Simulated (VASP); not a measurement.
Here is the system:

```
PbI2
1.0
    2.31366    -4.00738     0.00000
    2.31366     4.00738     0.00000
    0.00000     0.00000     7.24453
Pb I
1 2
Cartesian
  0.00000   0.05000   0.00000
  2.31366   1.33580   1.86339
  2.31366  -1.33580   5.38115
```

These are r2SCAN meta-GGA, VASP's PBE PAW potentials (set 64) (plane waves; VASP) values and carry that method's errors. Settings: 480 eV cut-off, 6×6×4 Γ-centred mesh, Gaussian smearing of 0.050 eV, potentials Pb_d I.

Question: Give the force on each atom (eV/Å).

Answer: 
| atom | Fx | Fy | Fz |
|---|---|---|---|
| Pb1 | 0.000 | -0.063 | 0.000 |
| I2 | 0.000 | 0.029 | -0.008 |
| I3 | 0.000 | 0.034 | 0.008 |

Question: Give the stress tensor in GPa (positive for a compressed cell).

Answer: 
```
 0.01   0.00   0.00
 0.00   0.03  -0.01
 0.00  -0.01   0.06
```
The pressure is its mean diagonal, 0.03 GPa.

The compound is PbI2 in the 1T layered structure. This cell was strained or had an atom moved on purpose.
